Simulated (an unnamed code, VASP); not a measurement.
# WO2 in two plane-wave programs, part 2 of 3

One calculation is typed for both programs; each brings its own data sets. How far apart do they land? The cell is taken from a series of runs on this material, whose earlier steps may have relaxed, scaled, displaced or heated it; both programs get it as it stands.

VASP 6.6.1 and the unnamed code.

So far: The structure; the unnamed code: zone-centre phonons, LDA, pair 1.

## 3. VASP: zone-centre phonons, LDA, pair 1

Level of this step: LDA, no spin polarisation; plane waves and PAW (W, O) (VASP).

The same cell, functional (in two slightly different forms) and mesh now go to VASP, with its own data sets.

Lines of VASP's logs that name or quote its potential files are left out.

INCAR

```
SYSTEM = WO2
PREC = Accurate
ENCUT = 600
EDIFF = 1E-08
NELM = 120
ISMEAR = 0
SIGMA = 0.01
LREAL = .FALSE.
ALGO = Normal
GGA = PW92
NBANDS = 15
LASPH = .TRUE.
LORBIT = 11
LWAVE = .FALSE.
LCHARG = .FALSE.
ISIF = 2
IBRION = 8
GGA_COMPAT = .FALSE.
EFERMI = MIDGAP
NELMDL = -8
KPAR = 2
```

POSCAR

```
WO2
1.0
    2.7927259918      0.0000000000      0.0000000000
   -1.3963629959      2.4185716547      0.0000000000
    0.0000000000      0.0000000000     28.7000000000
W O
1 2
Direct
    0.3333333333      0.6666666667      0.3484320557
    0.6666666666      0.3333333334      0.3908042387
    0.6666666666      0.3333333334      0.3060598726
```

KPOINTS

```
Automatic mesh
0
Gamma
12 12 1
0 0 0
```

PAW data sets: W and O (LDA family, release 64).

The run is started by

```
> mpirun -np 2 vasp_std
```

Numbers of over 12 decimals in the logs are rounded to 6 here.

The log of the run:

```text
[banner, memory and clock lines left out]
running    2 mpi-ranks, on    1 nodes
 distrk:  each k-point on    1 cores,    2 groups
 distr:  one band on    1 cores,    1 groups

 POSCAR found type information on POSCAR W O
 POSCAR found :  2 types and       3 ions
|                                                                             |
|               ----> ADVICE to this user running VASP <----                  |
|                                                                             |
|     You enforced a specific xc type in the INCAR file but a different       |
|     [... a line on the potential file left out ...]
|     I HOPE YOU KNOW WHAT YOU ARE DOING!                                     |
|                                                                             |

 LDA part: xc-table for (Slater(with rela. corr.)+PW92), standard interpolation
 POSCAR, INCAR and KPOINTS ok, starting setup
 FFT: planning ... GRIDC
 FFT: planning ... GRID_SOFT
 FFT: planning ... GRID
 WAVECAR not read
 entering main loop
       N       E                     dE             d eps       ncg     rms          rms(c)
DAV:   1     0.181233784484E+03    0.18123E+03   -0.72340E+03   570   0.999E+02
DAV:   2    -0.133436401825E+02   -0.19458E+03   -0.17631E+03   983   0.218E+02
DAV:   3    -0.356540860382E+02   -0.22310E+02   -0.22108E+02   822   0.973E+01
DAV:   4    -0.360118464912E+02   -0.35776E+00   -0.35669E+00   719   0.145E+01
DAV:   5    -0.360156376310E+02   -0.37911E-02   -0.37880E-02   738   0.135E+00
DAV:   6    -0.360157124859E+02   -0.74855E-04   -0.74853E-04   731   0.187E-01
DAV:   7    -0.360157145835E+02   -0.20977E-05   -0.20976E-05   787   0.259E-02
DAV:   8    -0.360157146559E+02   -0.72409E-07   -0.72430E-07   696   0.454E-03    0.422E+01
DAV:   9    -0.320698358857E+02    0.39459E+01   -0.15614E+01   766   0.358E+01    0.140E+01
DAV:  10    -0.318249521901E+02    0.24488E+00   -0.30789E+00   745   0.182E+01    0.132E+01
DAV:  11    -0.316072105990E+02    0.21774E+00   -0.45620E-01   810   0.737E+00    0.331E+00
DAV:  12    -0.316006783454E+02    0.65323E-02   -0.47115E-02   731   0.210E+00    0.980E-01
DAV:  13    -0.316006027816E+02    0.75564E-04   -0.88308E-04   795   0.246E-01    0.531E-01
DAV:  14    -0.316005177084E+02    0.85073E-04   -0.40479E-04   717   0.159E-01    0.221E-01
[...]
DAV:  20    -0.316005924147E+02   -0.56015E-05   -0.90096E-08   794   0.135E-03    0.183E-03
DAV:  21    -0.316005935086E+02   -0.10939E-05   -0.15056E-08   683   0.541E-04    0.193E-04
DAV:  22    -0.316005938115E+02   -0.30290E-06   -0.43916E-09   602   0.301E-04    0.261E-04
DAV:  23    -0.316005939180E+02   -0.10649E-06   -0.20558E-09   538   0.170E-04    0.331E-05
DAV:  24    -0.316005939848E+02   -0.66834E-07   -0.14676E-09   566   0.120E-04    0.247E-05
DAV:  25    -0.316005940105E+02   -0.25726E-07   -0.38738E-10   537   0.740E-05    0.450E-05
DAV:  26    -0.316005940303E+02   -0.19719E-07   -0.37351E-10   544   0.704E-05    0.254E-05
DAV:  27    -0.316005940397E+02   -0.94624E-08   -0.27666E-11   558   0.454E-05
   1 F= -.31600594E+02 E0= -.31600594E+02  d E =0.000000E+00
 Linear response reoptimize wavefunctions to high precision
DAV:   1    -0.316005940437E+02   -0.40063E-08    0.30449E-11   579   0.321E-05
DAV:   2    -0.316005940437E+02   -0.45475E-11    0.69954E-11   600   0.770E-06
 Linear response DOF=           4
 Linear response progress:
  Degree of freedom:   1/  4
       N       E                     dE             d eps       ncg     rms          rms(c)
RMM:   1    -0.108155153057E+00   -0.10816E+00   -0.87070E-02  4852   0.204E+00
RMM:   2    -0.102476481425E+00    0.56787E-02   -0.33778E-03  3458   0.432E-01    0.352E-01
RMM:   3    -0.101555983564E+00    0.92050E-03   -0.32928E-04  3419   0.115E-01    0.212E-01
RMM:   4    -0.101197251940E+00    0.35873E-03   -0.64850E-04  3468   0.157E-01    0.197E-02
RMM:   5    -0.101242087606E+00   -0.44836E-04   -0.10856E-05  3580   0.222E-02    0.315E-03
RMM:   6    -0.101244353604E+00   -0.22660E-05    0.47914E-08  3660   0.275E-03    0.424E-04
RMM:   7    -0.101242983729E+00    0.13699E-05    0.30877E-08  3904   0.828E-04    0.242E-04
RMM:   8    -0.101243201371E+00   -0.21764E-06   -0.62199E-08  3762   0.191E-04    0.489E-05
RMM:   9    -0.101243234284E+00   -0.32913E-07   -0.79734E-08  3970   0.529E-05    0.201E-05
RMM:  10    -0.101243162240E+00    0.72044E-07   -0.16501E-08  3849   0.282E-05    0.551E-06
RMM:  11    -0.101243168334E+00   -0.60933E-08    0.53518E-09  3916   0.837E-06    0.996E-07
 first order change of Fermi-energy  -0.30834E-03
 force on displaced ion       1 direction 1 : -27.812   0.001   0.000
 Linear response progress:
  Degree of freedom:   2/  4
       N       E                     dE             d eps       ncg     rms          rms(c)
RMM:   1    -0.178942113830E+00   -0.17894E+00   -0.78188E-02  1532   0.261E+00
RMM:   2    -0.158035425463E+00    0.20907E-01   -0.11883E-02   912   0.719E-01    0.250E-01
RMM:   3    -0.155563764540E+00    0.24717E-02   -0.30516E-03   946   0.363E-01    0.109E-01
RMM:   4    -0.155014680158E+00    0.54908E-03   -0.81925E-04   946   0.143E-01    0.706E-02
RMM:   5    -0.154935999237E+00    0.78681E-04   -0.46406E-04   953   0.142E-01    0.242E-02
RMM:   6    -0.155036554391E+00   -0.10056E-03   -0.24958E-05   952   0.377E-02    0.343E-03
RMM:   7    -0.155030567470E+00    0.59869E-05    0.27676E-06   934   0.818E-03    0.165E-03
RMM:   8    -0.155032101501E+00   -0.15340E-05   -0.41439E-06   979   0.903E-03    0.969E-04
RMM:   9    -0.155033595621E+00   -0.14941E-05   -0.11352E-06   972   0.346E-03    0.373E-04
RMM:  10    -0.155033267463E+00    0.32816E-06   -0.11275E-07  1022   0.158E-03    0.217E-04
RMM:  11    -0.155033725888E+00   -0.45843E-06   -0.30874E-07  1070   0.151E-03    0.990E-05
RMM:  12    -0.155033836351E+00   -0.11046E-06    0.42728E-08  1045   0.572E-04    0.856E-05
RMM:  13    -0.155033887995E+00   -0.51644E-07    0.61300E-09  1050   0.263E-04    0.343E-05
RMM:  14    -0.155033857432E+00    0.30563E-07   -0.55935E-09  1027   0.150E-04    0.282E-05
RMM:  15    -0.155033844323E+00    0.13109E-07   -0.16236E-08  1047   0.171E-04    0.133E-05
RMM:  16    -0.155033888715E+00   -0.44392E-07    0.41733E-08   995   0.613E-05    0.715E-06
RMM:  17    -0.155033897171E+00   -0.84561E-08    0.76863E-08  1031   0.103E-04    0.376E-06
 first order change of Fermi-energy   0.72522E-04
 force on displaced ion       1 direction 3 :  -0.000  -0.000 -53.435
 Linear response progress:
  Degree of freedom:   3/  4
       N       E                     dE             d eps       ncg     rms          rms(c)
RMM:   1    -0.349160788380E+00   -0.34916E+00    0.27365E-01  4660   0.432E+00
RMM:   2    -0.341833306615E+00    0.73275E-02   -0.67798E-03  3334   0.670E-01    0.275E-01
RMM:   3    -0.342911942965E+00   -0.10786E-02   -0.45484E-04  3164   0.149E-01    0.159E-01
RMM:   4    -0.344513840505E+00   -0.16019E-02   -0.34911E-04  3007   0.133E-01    0.201E-02
RMM:   5    -0.344326099457E+00    0.18774E-03   -0.16486E-05  3507   0.285E-02    0.334E-03
RMM:   6    -0.344261291752E+00    0.64808E-04   -0.69414E-07  3409   0.645E-03    0.762E-04
RMM:   7    -0.344263727853E+00   -0.24361E-05   -0.28775E-08  3808   0.163E-03    0.239E-04
RMM:   8    -0.344264570119E+00   -0.84227E-06    0.66079E-08  4007   0.300E-04    0.802E-05
RMM:   9    -0.344265012481E+00   -0.44236E-06    0.66224E-08  3975   0.727E-05    0.402E-05
RMM:  10    -0.344265122488E+00   -0.11001E-06    0.64769E-08  3940   0.307E-05    0.669E-06
RMM:  11    -0.344265124783E+00   -0.22946E-08    0.30083E-08  3983   0.945E-06    0.212E-06
 first order change of Fermi-energy   0.14107E-03
 force on displaced ion       2 direction 1 : -14.844  -0.000   0.001
 Linear response progress:
  Degree of freedom:   4/  4
       N       E                     dE             d eps       ncg     rms          rms(c)
RMM:   1    -0.418215478413E+00   -0.41822E+00    0.25617E-01  1107   0.430E+00
RMM:   2    -0.403803820450E+00    0.14412E-01   -0.76954E-03   884   0.734E-01    0.661E-01
RMM:   3    -0.403993559426E+00   -0.18974E-03   -0.28963E-03   947   0.366E-01    0.352E-01
RMM:   4    -0.404771640056E+00   -0.77808E-03   -0.92450E-04   959   0.173E-01    0.195E-01
RMM:   5    -0.404979972958E+00   -0.20833E-03   -0.59020E-04   957   0.161E-01    0.252E-02
RMM:   6    -0.404723298693E+00    0.25667E-03   -0.35220E-05   949   0.431E-02    0.118E-02
RMM:   7    -0.404653058097E+00    0.70241E-04   -0.40118E-06   981   0.146E-02    0.161E-03
RMM:   8    -0.404630758278E+00    0.22300E-04   -0.12549E-07   945   0.253E-03    0.108E-03
RMM:   9    -0.404606052861E+00    0.24705E-04   -0.74411E-07   954   0.318E-03    0.506E-04
RMM:  10    -0.404585882353E+00    0.20171E-04   -0.97675E-07  1020   0.306E-03    0.215E-04
RMM:  11    -0.404581920360E+00    0.39620E-05   -0.47315E-08  1029   0.734E-04    0.138E-04
RMM:  12    -0.404578554928E+00    0.33654E-05   -0.39070E-08  1070   0.681E-04    0.678E-05
RMM:  13    -0.404576951217E+00    0.16037E-05    0.10249E-08  1075   0.401E-04    0.448E-05
RMM:  14    -0.404575922602E+00    0.10286E-05   -0.50602E-08  1056   0.217E-04    0.190E-05
RMM:  15    -0.404575347635E+00    0.57497E-06    0.26107E-08  1058   0.195E-04    0.954E-06
RMM:  16    -0.404575217428E+00    0.13021E-06   -0.18052E-08  1004   0.645E-05    0.599E-06
RMM:  17    -0.404575067089E+00    0.15034E-06    0.16979E-08  1022   0.668E-05    0.271E-06
RMM:  18    -0.404575017360E+00    0.49730E-07   -0.18120E-09  1010   0.406E-05    0.133E-06
RMM:  19    -0.404575023870E+00   -0.65103E-08    0.22026E-08   972   0.139E-05    0.744E-07
 first order change of Fermi-energy  -0.18865E+01
 force on displaced ion       2 direction 3 :  -0.000  -0.000 -29.572
 Linear response finished
```

Hardware: 2 MPI ranks of Intel Xeon 6975P-C (Granite Rapids), shared host.

From OUTCAR (step 3):

```text
ion  position               nearest neighbor table
   1  0.333  0.667  0.348-   2 2.02   2 2.02   2 2.02   3 2.02   3 2.02   3 2.02
   2  0.667  0.333  0.391-   1 2.02   1 2.02   1 2.02
   3  0.667  0.333  0.306-   1 2.02   1 2.02   1 2.02

  LATTYP: Found a hexagonal cell.
 ALAT       =     2.7927259918
 C/A-ratio  =    10.2766974219

 Subroutine GETGRP returns: Found 12 space group operations
 (whereof  6 operations were pure point group operations)

The static configuration has the point symmetry C_3v.
 The point group associated with its full space group is D_3h.

 Found     19 irreducible k-points:

   k-points           NKPTS =     19   k-points in BZ     NKDIM =     19   number of bands    NBANDS=     15

   dimension x,y,z NGX =    24 NGY =   24 NGZ =  240
   dimension x,y,z NGXF=    48 NGYF=   48 NGZF=  480

   ENCUT  =  600.0 eV  44.10 Ry    6.64 a.u.   5.58  5.58 57.32*2*pi/ulx,y,z

   NELECT =      18.0000    total number of electrons

 k-points in reciprocal lattice and weights: Automatic mesh
   0.00000000  0.00000000  0.00000000       0.007
   0.08333333  0.00000000  0.00000000       0.042
   0.16666667 -0.00000000  0.00000000       0.042
   0.25000000 -0.00000000  0.00000000       0.042
   0.33333333  0.00000000  0.00000000       0.042
   0.41666667  0.00000000  0.00000000       0.042
   0.50000000 -0.00000000  0.00000000       0.021
   0.08333333  0.08333333  0.00000000       0.042
   0.16666667  0.08333333  0.00000000       0.083
[...]
0.33333333  0.25000000  0.00000000       0.083
   0.33333333  0.33333333  0.00000000       0.014

 average (electrostatic) potential at core
       1 -52.0900       2 -82.2451       3 -82.2450

  Total        0.2287923      0.2287923      0.3696622      0.0000000      0.0000000      0.0000000
  in kB        1.8909619      1.8909619      3.0552479      0.0000000      0.0000000      0.0000000
  external PRESSURE =       2.2790572 kB  Pullay stress =       0.0000000 kB

  energy-cutoff  :      600.00
  volume of cell :      193.85
      direct lattice vectors                 reciprocal lattice vectors
     2.792725992  0.000000000  0.000000000     0.358073081  0.206733590  0.000000000
    -1.396362996  2.418571655  0.000000000     0.000000000  0.413467179  0.000000000
     0.000000000  0.000000000 28.700000000     0.000000000  0.000000000  0.034843206

 POSITION                                       TOTAL-FORCE (eV/Angst)
 -----------------------------------------------------------------------------------
     -0.00000      1.61238     10.00000        -0.000000      0.000000      0.000000
      1.39636      0.80619     11.21608         0.000000     -0.000000      0.188057
      1.39636      0.80619      8.78392         0.000000     -0.000000     -0.188057
 -----------------------------------------------------------------------------------
    total drift:                                0.000001     -0.000000     -0.000038

 Eigenvectors and eigenvalues of the dynamical matrix
 ----------------------------------------------------

   1 f  =   22.251538 THz   139.810540 2PiTHz  742.231430 cm-1    92.024927 meV
             X         Y         Z           dx          dy          dz
     -0.000000  1.612381 10.000000     0.000000   -0.000000   -0.000000
      1.396363  0.806191 11.216082     0.000000   -0.000000   -0.707107
      1.396363  0.806191  8.783918    -0.000000    0.000000    0.707107

   2 f  =   21.893730 THz   137.562362 2PiTHz  730.296223 cm-1    90.545151 meV
             X         Y         Z           dx          dy          dz
     -0.000000  1.612381 10.000000     0.000000   -0.000000    0.384955
      1.396363  0.806191 11.216082     0.000000   -0.000000   -0.652614
      1.396363  0.806191  8.783918    -0.000000    0.000000   -0.652614

   3 f  =   15.802459 THz    99.289779 2PiTHz  527.113297 cm-1    65.353690 meV
             X         Y         Z           dx          dy          dz
     -0.000000  1.612381 10.000000    -0.384776    0.000007   -0.000000
      1.396363  0.806191 11.216082     0.652666   -0.000011    0.000000
      1.396363  0.806191  8.783918     0.652666   -0.000011   -0.000000

   4 f  =   15.802459 THz    99.289779 2PiTHz  527.113297 cm-1    65.353690 meV
             X         Y         Z           dx          dy          dz
     -0.000000  1.612381 10.000000    -0.000007   -0.384776   -0.000000
      1.396363  0.806191 11.216082     0.000011    0.652666    0.000000
      1.396363  0.806191  8.783918     0.000011    0.652666   -0.000000

   5 f  =   15.515736 THz    97.488242 2PiTHz  517.549233 cm-1    64.167898 meV
             X         Y         Z           dx          dy          dz
     -0.000000  1.612381 10.000000     0.000000   -0.000000    0.000000
      1.396363  0.806191 11.216082     0.707107   -0.000012   -0.000000
      1.396363  0.806191  8.783918    -0.707107    0.000012    0.000000

   6 f  =   15.515736 THz    97.488242 2PiTHz  517.549233 cm-1    64.167898 meV
             X         Y         Z           dx          dy          dz
     -0.000000  1.612381 10.000000    -0.000000   -0.000000    0.000000
      1.396363  0.806191 11.216082     0.000012    0.707107   -0.000000
      1.396363  0.806191  8.783918    -0.000012   -0.707107    0.000000

   7 f/i=    0.001865 THz     0.011718 2PiTHz    0.062212 cm-1     0.007713 meV
             X         Y         Z           dx          dy          dz
     -0.000000  1.612381 10.000000     0.000000    0.000000   -0.922935
      1.396363  0.806191 11.216082     0.000000    0.000000   -0.272204
      1.396363  0.806191  8.783918     0.000000    0.000000   -0.272204

   8 f/i=    0.004407 THz     0.027691 2PiTHz    0.147007 cm-1     0.018227 meV
             X         Y         Z           dx          dy          dz
     -0.000000  1.612381 10.000000    -0.043769   -0.921971   -0.000000
      1.396363  0.806191 11.216082    -0.012902   -0.271772   -0.000000
      1.396363  0.806191  8.783918    -0.012902   -0.271772   -0.000000

   9 f/i=    0.004407 THz     0.027691 2PiTHz    0.147007 cm-1     0.018227 meV
             X         Y         Z           dx          dy          dz
     -0.000000  1.612381 10.000000    -0.921971    0.043769    0.000000
      1.396363  0.806191 11.216082    -0.271772    0.012902    0.000000
      1.396363  0.806191  8.783918    -0.271772    0.012902    0.000000

 ELASTIC MODULI CONTR FROM IONIC RELAXATION (kBar)
 Direction    XX          YY          ZZ          XY          YZ          ZX
 --------------------------------------------------------------------------------
 XX        -113.0275    -92.8951   -283.8190     -0.0000     -0.0000     -0.0000
 YY         -92.8951   -113.0275   -283.8190      0.0000     -0.0000     -0.0000
 ZZ        -283.8190   -283.8190   -782.3639     -0.0000     -0.0000     -0.0000
 XY          -0.0000      0.0000     -0.0000    -10.0662      0.0000     -0.0000
 YZ          -0.0000     -0.0000     -0.0000      0.0000   -340.9462      0.0000
 ZX          -0.0000     -0.0000     -0.0000     -0.0000      0.0000   -421.8586
 --------------------------------------------------------------------------------
```

This run has no spin polarisation, so a moment on W, if there is one, isn't seen.

## 4. Differences

Known differences besides the potentials themselves: fixed occupations in the unnamed code, narrow Gaussian smearing in VASP; the unnamed code cuts the interaction across the vacuum, VASP repeats the sheet without a dipole correction; the data sets hold 26 valence electrons in the unnamed code (on its PAW soft_1 files) and 18 in VASP; the cutoff is 420 eV in the unnamed code and 600 eV in VASP; VASP's log shows a relativistic correction to its local exchange, the unnamed code's none. Total energies have different zeros and are not compared.

The two programs side by side:

```tsv
quantity	unnamed code	VASP	difference
optical mode 1 to 2 (cm⁻¹)	502.0	517.5	-3.01 %
optical mode 3 to 4 (cm⁻¹)	510.5	527.1	-3.15 %
optical mode 5 (cm⁻¹)	721.2	730.3	-1.24 %
optical mode 6 (cm⁻¹)	729.4	742.2	-1.73 %
```

Modes are paired by rising frequency, not by their patterns, so a pair may set unlike modes beside each other; they are those without the splitting of longitudinal modes. Where the cell holds vacuum, a pressure given here is an average over it and none of the material.

[end of part 2 of 3]

[Lines on the potential files, build, host, timing and source positions are cut from VASP's logs without a mark.]

[Logs are printed without paths, hosts, clocks, repeated set-up lines and the standing remarks that a program may print on its own settings, such as how far it seeks lower states.]

[Hosts, paths, dates, database ids (printed as entryN), source tags and the programs' standing remarks are cut or masked in the printed files.]

[VASP runs that did not converge can be left out without a line of their own.]
